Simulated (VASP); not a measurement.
VASP ran on this input.

**KPOINTS**
```
Automatic mesh
0
Monkhorst-Pack
6 5 3
0 0 0
```

POSCAR:
```
GaP
1
    0.0000000000     2.7250000000     2.7250000000
    2.7250000000     0.0000000000     2.7250000000
    2.7250000000     2.7250000000     0.0000000000
Ga P
1 1
Direct
  0.0000000000   0.0000000000   0.0000000000
  0.2500000000   0.2500000000   0.2500000000
```

INCAR:
```
SYSTEM = GaP
PREC = Accurate
ENCUT = 400
EDIFF = 1E-6
NELM = 100
ALGO = Normal
LREAL = .FALSE.
LASPH = .TRUE.
ISMEAR = 0
SIGMA = 0.05
GGA = PE
LMAXMIX = 4
LWAVE = .FALSE.
LCHARG = .FALSE.
ISIF = 2
```

POTCAR, in this order: Ga_d P (PBE.64 set). Program: vasp_std.

The resulting files:

File standard output:
```
 POSCAR found type information on POSCAR GaP
 POSCAR found :  2 types and       2 ions
 Reading from existing POTCAR
 Reading from existing POTCAR
 LDA part: xc-table for (Slater+PW92), standard interpolation

 -----------------------------------------------------------------------------
|                                                                             |
|           W    W    AA    RRRRR   N    N  II  N    N   GGGG   !!!           |
|           W    W   A  A   R    R  NN   N  II  NN   N  G    G  !!!           |
|           W    W  A    A  R    R  N N  N  II  N N  N  G       !!!           |
|           W WW W  AAAAAA  RRRRR   N  N N  II  N  N N  G  GGG   !            |
|           WW  WW  A    A  R   R   N   NN  II  N   NN  G    G                |
|           W    W  A    A  R    R  N    N  II  N    N   GGGG   !!!           |
|                                                                             |
|     Your reciprocal lattice and k-lattice belong to different lattice       |
|     classes:                                                                |
|                                                                             |
|        The reciprocal lattice is body-centered cubic,                       |
|        whereas your k-lattice is triclinic.                                 |
|                                                                             |
|     Results are often still useful ...                                      |
|                                                                             |
 -----------------------------------------------------------------------------

 POSCAR, INCAR and KPOINTS ok, starting setup
 WAVECAR not read
 entering main loop
       N       E                     dE             d eps       ncg     rms          rms(c)
DAV:   1     0.720384174501E+02    0.72038E+02   -0.82822E+03  1199   0.174E+03
DAV:   2    -0.383831455007E+01   -0.75877E+02   -0.72891E+02  1240   0.294E+02
DAV:   3    -0.922208490777E+01   -0.53838E+01   -0.53598E+01  1515   0.705E+01
DAV:   4    -0.931267721352E+01   -0.90592E-01   -0.90537E-01  1484   0.987E+00
DAV:   5    -0.931490582037E+01   -0.22286E-02   -0.22285E-02  1495   0.125E+00    0.427E+00
DAV:   6    -0.906079254968E+01    0.25411E+00   -0.48696E-01  1772   0.129E+01    0.283E+00
DAV:   7    -0.903315642194E+01    0.27636E-01   -0.12161E-01  1488   0.254E+00    0.115E+00
DAV:   8    -0.903345409348E+01   -0.29767E-03   -0.15384E-02  1380   0.185E+00    0.175E-01
DAV:   9    -0.903386490335E+01   -0.41081E-03   -0.16896E-03  1510   0.709E-01    0.902E-02
DAV:  10    -0.903393303332E+01   -0.68130E-04   -0.13901E-04  1752   0.129E-01    0.427E-02
DAV:  11    -0.903401235336E+01   -0.79320E-04   -0.11663E-04  1275   0.109E-01    0.656E-03
DAV:  12    -0.903401161988E+01    0.73348E-06   -0.46329E-06  1495   0.352E-02
   1 F= -.90340116E+01 E0= -.90340116E+01  d E =-.145208E-16
```

OUTCAR:
```
------------------------ aborting loop because EDIFF is reached ----------------------------------------
  FORCE on cell =-STRESS in cart. coord.  units (eV):
  Direction    XX          YY          ZZ          XY          YZ          ZX
  --------------------------------------------------------------------------------------
  Total        0.6465980      0.6465980      0.6465980     -0.0000000      0.0000000     -0.0000000
  in kB       25.5985539     25.5985539     25.5985539     -0.0000000      0.0000000     -0.0000000
  external PRESSURE =      25.5985539 kB  Pullay stress =       0.0000000 kB
  volume of cell :       40.47
      direct lattice vectors                 reciprocal lattice vectors
     0.000000000  2.725000000  2.725000000    -0.183486239  0.183486239  0.183486239
     2.725000000  0.000000000  2.725000000     0.183486239 -0.183486239  0.183486239
     2.725000000  2.725000000  0.000000000     0.183486239  0.183486239 -0.183486239
  FREE ENERGIE OF THE ION-ELECTRON SYSTEM (eV)
  ---------------------------------------------------
  free  energy   TOTEN  =        -9.0340116199 eV

  energy  without entropy=       -9.0340116199  energy(sigma->0) =       -9.03401162
```
(Selected blocks of OUTCAR.)

Read the log: what went wrong, and how is it fixed?

The cause: the mesh has unequal divisions along equivalent axes and breaks the lattice's symmetry. The run ends without an error. Against the sound run, the energy per atom (σ→0) rises by 0.034 eV/atom; the pressure increases by 0.27 GPa; the band gap, read at the mesh's own k-points, goes up by 0.06 eV, because this mesh misses the top of the valence band at Γ. To mend it, correct KPOINTS.
KPOINTS:
```
Automatic mesh
0
Gamma
6 6 6
0 0 0
```
The mended run (PBE GGA, plane waves, VASP's PBE PAW potentials (set 64)) converges, and its OSZICAR ends with
```
   1 F= -.91011485E+01 E0= -.91011485E+01  d E =-.411145E-17
```

The compound is GaP in the zinc blende structure. The cell was not relaxed at this level.
